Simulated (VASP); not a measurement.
# SrB6 in VASP: a series of runs, part 2 of 2

VASP 6.6.1. Earlier steps stand in the parts before.

## (3) Single point, PBE+D3(BJ)

This run uses another cell than the first one, of 15.32 Å³/atom.

INCAR reads:

```
SYSTEM = SrB6
ALGO = Normal
EDIFF = 1E-7
ENCUT = 520
GGA = PE
ISIF = 2
ISMEAR = 0
IVDW = 12
LASPH = .True.
LCHARG = .True.
LELF = .True.
LREAL = .False.
LVHAR = .True.
LWAVE = .False.
NBANDS = 23
NELM = 100
PREC = Accurate
SIGMA = 0.1
```

KPOINTS reads:

```
k-points
0
Gamma
  6 6 4
  0 0 0
```

POSCAR reads:

```
SrB6
1.0
    5.0563661612      0.0000000000      0.0000000000
   -2.5281830806      4.3789415464      0.0000000000
    0.0000000000      0.0000000000      4.8433325922
Sr B
1 6
Direct
    0.0000000000      0.0000000000      0.5000000000
    0.6645164080      0.6645164080      0.9999981541
    0.3354835920      0.0000000000      0.9999981541
    0.0000000000      0.3354835920      0.9999981541
    0.0000000000      0.6645164080      0.0000018459
    0.6645164080      0.0000000000      0.0000018459
    0.3354835920      0.3354835920      0.0000018459
```

Potentials or basis: VASP PAW PBE potentials, release 64 (Sr_sv, B).

The run is started by

```
cat potpaw_PBE.64/Sr_sv/POTCAR potpaw_PBE.64/B/POTCAR > POTCAR
mpirun -np 1 vasp_std > vasp.out
```

OUTCAR:

```text
SYSTEM = SrB6
   EDIFF = 1E-7
   ENCUT = 520
   GGA = PE
   ISIF = 2
   ISMEAR = 0
   IVDW = 12
   LASPH = .True.
   LREAL = .False.
   NELM = 100
   PREC = Accurate
 IVDW          = 12

 ion  position               nearest neighbor table
   1  0.000  0.000  0.500-   2 2.96   4 2.96   5 2.96   7 2.96   6 2.96   3 2.96   5 2.96   7 2.96
                             2 2.96   4 2.96   3 2.96   6 2.96
   2  0.665  0.665  1.000-   7 1.66   6 1.70   5 1.70   1 2.96   1 2.96
   3  0.335  0.000  1.000-   6 1.66   5 1.70   7 1.70   1 2.96   1 2.96
   4  0.000  0.335  1.000-   5 1.66   6 1.70   7 1.70   1 2.96   1 2.96
   5  0.000  0.665  0.000-   4 1.66   3 1.70   2 1.70   1 2.96   1 2.96
   6  0.665  0.000  0.000-   3 1.66   2 1.70   4 1.70   1 2.96   1 2.96
   7  0.335  0.335  0.000-   2 1.66   3 1.70   4 1.70   1 2.96   1 2.96

  LATTYP: Found a hexagonal cell.
 ALAT       =     5.0563661612
 C/A-ratio  =     0.9578682472

  Lattice vectors:

 A1 = (   5.0563661612,   0.0000000000,   0.0000000000)
 A2 = (  -2.5281830806,   4.3789415464,   0.0000000000)
 A3 = (   0.0000000000,   0.0000000000,   4.8433325922)

Analysis of symmetry for initial positions (statically):
=====================================================================
 Subroutine PRICEL returns:
 Original cell was already a primitive cell.

 Routine SETGRP: Setting up the symmetry group for a
 hexagonal supercell.

 Subroutine GETGRP returns: Found 24 space group operations
 (whereof 24 operations were pure point group operations)
 out of a pool of 24 trial point group operations.

The static configuration has the point symmetry D_6h.

Analysis of symmetry for dynamics (positions and initial velocities):
=====================================================================
 Subroutine PRICEL returns:
 Original cell was already a primitive cell.

 Routine SETGRP: Setting up the symmetry group for a
 hexagonal supercell.

[... 132 lines left out ...]
  Fermi-wavevector in a.u.,A,eV,Ry     =   1.046350  1.977314 14.896307  1.094848
  Thomas-Fermi vector in A             =   2.181184
   LORBIT       =      0    0 simple, 1 ext, 2 COOP (PROOUT), +10 PAW based schemes
   GGA     = PE    functional components
   LHFCALC =     F    Hartree Fock is set to
   AEXX    =    0.0000 exact exchange contribution
   IVDW    =    12    specifies the selected vdW correction
   LEPSILON=     F    determine dielectric tensor
   LRPA    =     F    only Hartree local field effects (RPA)
 non-spin polarized calculation
 Gauss-broadening in eV      SIGMA  =   0.10
  energy-cutoff  :      520.00
  volume of cell :      107.24
 maximum number of plane-waves:      2934
 NGX is ok and might be reduce to    40
   NGX = 19   NGY = 19   NGZ = 19

 number of electron      27.9999999 magnetization

 Free energy of the ion-electron system (eV)
  ---------------------------------------------------
  ext. energy  EPLUGINS =         0.00000000
  ---------------------------------------------------
  free energy    TOTEN  =       -38.29384256 eV

  energy without entropy =      -38.26749163  energy(sigma->0) =      -38.28066710

 E-fermi :   1.6578     XC(G=0):  -8.7993

 val. band max:        1.6463149409   @ k =   0.1667   0.1667   0.5000
 cond. band min:       1.6702059339   @ k =   0.1667   0.1667   0.2500
 fundamental gap:      0.0238909930
 Fermi energy:         1.6578021897

 k-point     1 :       0.0000    0.0000    0.0000
  band No.  band energies     occupation
      1     -33.2580      2.00000
      2     -15.3631      2.00000
      3     -15.3631      2.00000
      4     -15.2255      2.00000
      5      -9.0037      2.00000
      6      -3.7412      2.00000
[... 535 lines left out ...]
     22       8.1836      0.00000
     23       9.5639      0.00000

------------------------ aborting loop because EDIFF is reached ----------------------------------------

 Edisp (eV)   -1.06028

 E8    (eV) :    -0.4318

  FORCE on cell =-STRESS in cart. coord.  units (eV):
  Direction    XX          YY          ZZ          XY          YZ          ZX
  --------------------------------------------------------------------------------------
  -------------------------------------------------------------------------------------
  Total       0.10889     0.10889     0.22179     0.00000     0.00000     0.00000
  in kB       1.62690     1.62690     3.31365     0.00000     0.00000     0.00000
  external pressure =        2.19 kB  Pullay stress =        0.00 kB

 VOLUME and BASIS-vectors are now :
 -----------------------------------------------------------------------------
  energy-cutoff  :      520.00
  volume of cell :      107.24
      direct lattice vectors                 reciprocal lattice vectors
     5.056366161  0.000000000  0.000000000     0.197770487  0.114182844  0.000000000
    -2.528183081  4.378941546  0.000000000     0.000000000  0.228365688  0.000000000
     0.000000000  0.000000000  4.843332592     0.000000000  0.000000000  0.206469405

 POSITION                                       TOTAL-FORCE (eV/Angst)
 -----------------------------------------------------------------------------------
      0.00000      0.00000      2.42167         0.000000      0.000000      0.000000
      1.68002      2.90988      4.84332        -0.005753     -0.009965      0.000000
      1.69633      0.00000      4.84332         0.011506      0.000000      0.000000
     -0.84816      1.46906      4.84332        -0.005753      0.009965     -0.000000
     -1.68002      2.90988      0.00001         0.005753     -0.009965      0.000000
      3.36004      0.00000      0.00001        -0.011506      0.000000     -0.000000
      0.84816      1.46906      0.00001         0.005753      0.009965     -0.000000
 -----------------------------------------------------------------------------------
    total drift:                                0.000000      0.000000      0.000000

  FREE ENERGIE OF THE ION-ELECTRON SYSTEM (eV)
  ---------------------------------------------------
  free  energy   TOTEN  =       -39.3541208178 eV

  energy  without entropy=      -39.3277698821  energy(sigma->0) =      -39.34094535
```

OSZICAR:

```text
N       E                     dE             d eps       ncg     rms          rms(c)
DAV:   1     0.953728237867E+02    0.95373E+02   -0.12601E+04   966   0.106E+03
DAV:   2    -0.366956753209E+02   -0.13207E+03   -0.12547E+03  1324   0.218E+02
DAV:   3    -0.440942545328E+02   -0.73986E+01   -0.73507E+01  1493   0.443E+01
[... 11 lines left out ...]
DAV:  15    -0.382938579772E+02    0.50080E-04   -0.13565E-04  1522   0.504E-02    0.247E-01
DAV:  16    -0.382938454404E+02    0.12537E-04   -0.26183E-05  1311   0.271E-02    0.123E-01
DAV:  17    -0.382938427639E+02    0.26764E-05   -0.10362E-05  1499   0.133E-02    0.572E-02
DAV:  18    -0.382938425716E+02    0.19233E-06   -0.63972E-07  1263   0.410E-03    0.375E-02
DAV:  19    -0.382938425636E+02    0.79860E-08   -0.59829E-07  1227   0.372E-03
   1 F= -.39354121E+02 E0= -.39340945E+02  d E =-.263509E-01
```

It took 40 s on 1 thread of Intel Xeon 6975P-C (Granite Rapids), shared host; peak memory 0.25 GiB.

What came out:

* Free energy: -39.3541 eV
* Pressure: 0.2 GPa
* Largest force: 0.012 eV/Å
* Band gap on the k mesh: zero (bands 14 and 15 overlap by 2.27 eV)
* Dispersion energy per atom: -0.151 eV

Forces in eV/Å, atoms in the order of the input:
```
Sr   0.000  0.000  0.000
B   -0.006 -0.010  0.000
B    0.012  0.000  0.000
B   -0.006  0.010  0.000
B    0.006 -0.010  0.000
B   -0.012  0.000  0.000
B    0.006  0.010  0.000
```

Stress tensor (GPa, compression positive):
```
0.16 0.00 0.00
0.00 0.16 0.00
0.00 0.00 0.33
```

## (4) Relaxation of cell and atoms, PBE+D3(BJ)

INCAR reads:

```
SYSTEM = SrB6
PREC = Accurate
ENCUT = 600
EDIFF = 1E-6
ISMEAR = 0
SIGMA = 0.1
LREAL = .FALSE.
LASPH = .TRUE.
NELM = 100
ALGO = Normal
ISIF = 3
LWAVE = .FALSE.
LCHARG = .FALSE.
GGA = PE
IVDW = 12
IBRION = 2
NSW = 90
EDIFFG = -0.04
```

KPOINTS reads:

```
Automatic mesh
0
G
  6 6 4
  0 0 0
```

POSCAR reads:

```
SrB6
1.0
    4.7017983200      0.0000000000      0.0000000000
   -2.3508991600      4.0718767900      0.0000000000
    0.0000000000      0.0000000000      3.9546622100
Sr B
1 6
Direct
    0.0000000000      0.0000000000      0.5000000000
    0.6666666700      0.6666666700      0.9925164900
    0.3333333300      0.0000000000      0.9925164900
    0.0000000000      0.3333333300      0.9925164900
    0.0000000000      0.6666666700      0.0074835100
    0.6666666700      0.0000000000      0.0074835100
    0.3333333300      0.3333333300      0.0074835100
```

The run is started by

```
cat potpaw_PBE.64/Sr_sv/POTCAR potpaw_PBE.64/B/POTCAR > POTCAR
mpirun -np 1 vasp_std > vasp.out
```

Wall time 3.1 min (1 thread of Intel Xeon 6975P-C (Granite Rapids), shared host); peak memory 0.25 GiB.

It converged, with:

* Free energy: -39.3479 eV
* Relaxed volume: 15.35 Å³/atom
* Relaxed cell: a = 5.055 Å, b = 5.055 Å, c = 4.853 Å, α = 90.00°, β = 90.00°, γ = 120.00°
* Space group after relaxing (to 0.1 Å): P6/mmm (No. 191)
* Energy gained by relaxing: 481.8 meV/atom
* Ionic steps: 11
* Pressure after relaxing: 0.2 GPa
* Largest force after relaxing: 0.014 eV/Å
* Band gap on the k mesh: zero (bands 14 and 15 overlap by 2.27 eV)
* Dispersion energy per atom: -0.151 eV

Forces on the atoms (eV/Å):
```
Sr   0.000  0.000  0.000
B    0.005  0.008 -0.010
B   -0.010  0.000 -0.010
B    0.005 -0.008 -0.010
B   -0.005  0.008  0.010
B    0.010  0.000  0.010
B   -0.005 -0.008  0.010
```

Stress tensor (GPa, compression positive):
```
0.22 0.00 0.00
0.00 0.22 0.00
0.00 0.00 0.10
```

Step by step:
| step | energy change (eV) | largest force (eV/Å) | pressure (GPa) | volume (Å³) |
| --- | --- | --- | --- | --- |
| 1 | 0.0000 | 1.7002 | 45.03 | 75.71 |
| 2 | -2.1151 | 1.3999 | -8.97 | 114.12 |
| 3 | -2.7829 | 1.0218 | 2.47 | 98.12 |
| 4 | -3.0956 | 0.2890 | -0.77 | 102.85 |
| 5 | -3.1171 | 0.7750 | -2.01 | 105.92 |
| 6 | -3.3230 | 0.5974 | -0.27 | 107.16 |
| 7 | -3.3340 | 0.5777 | 0.30 | 107.46 |
| 8 | -3.3703 | 0.0993 | -0.16 | 107.70 |
| 9 | -3.3703 | 0.0965 | -0.15 | 107.70 |
| 10 | -3.3720 | 0.0479 | 0.04 | 107.54 |
| 11 | -3.3723 | 0.0141 | 0.18 | 107.42 |

Final structure:
```xyz
7
Lattice="5.0554 0.0000 0.0000 -2.5277 4.3781 0.0000 0.0000 0.0000 4.8533" Properties=species:S:1:pos:R:3 pbc="T T T"
Sr    0.0000    0.0000    2.4267
B     1.6795    2.9089    0.0008
B     1.6965    0.0000    0.0008
B    -0.8482    1.4692    0.0008
B     3.3759    2.9089    4.8525
B     3.3590    0.0000    4.8525
B     0.8482    1.4692    4.8525
```

Levels at points of the mesh, in eV from the Fermi level:
| k point | band 10 | band 11 | band 12 | band 13 | band 14 | band 15 | band 16 | band 17 | band 18 |
| --- | --- | --- | --- | --- | --- | --- | --- | --- | --- |
| (0.00, 0.00, 0.00) | -4.47 | -3.99 | -2.60 | 1.02 | 1.02 | 1.77 | 1.83 | 1.83 | 2.70 |
| (0.50, 0.00, 0.00) | -1.79 | -1.77 | -0.94 | -0.90 | -0.90 | -0.64 | -0.05 | 3.14 | 3.93 |
| (0.00, 0.00, 0.50) | -4.06 | -3.95 | -3.90 | 1.34 | 1.34 | 1.89 | 1.89 | 2.43 | 2.43 |
| (0.50, 0.00, 0.50) | -1.87 | -1.80 | -1.69 | -1.17 | -0.77 | -0.62 | 0.63 | 1.76 | 4.31 |

Caveat: the k points lie up to 0.32 Å⁻¹ apart in the final cell, too coarse for converged energies and pressures of a metal; the volume moved by over 15 % at a fixed basis, so the end points are rough.

## (5) Overview

```csv
task,cell,cutoff (eV),gap on the mesh (eV),pressure (GPa),largest force (eV/Å)
single point,"a = 4.702, b = 4.702, c = 3.955 Å, angles 90.0, 90.0, 120.0°, 7 atoms, atomic positions A",520,none,45.0,1.70
single point,"a = 5.056, b = 5.056, c = 4.843 Å, angles 90.0, 90.0, 120.0°, 7 atoms, atomic positions B",520,none,0.2,0.01
relaxation of cell and atoms,"relaxed from a = 4.702, b = 4.702, c = 3.955 Å, angles 90.0, 90.0, 120.0°, 7 atoms, atomic positions A",600,none,0.2,0.01
```

Alike in all rows: level PBE+D3(BJ); potentials or basis VASP PAW PBE potentials, release 64 (Sr_sv, B); no spin polarisation; k mesh 6 × 6 × 4; smearing gaussian 0.1 eV.

Caveats: some runs use coarse meshes; forces of over 1 eV/Å act on the atoms, so gaps and moduli don't describe the material at rest (at least some runs); the volume moved by over 15 % at a fixed basis, so the end points are rough (at least some runs).

Absolute energies hang on the potentials; compare differences alone.

The gap in the log of VASP goes by the Fermi energy; the results here count the filled bands.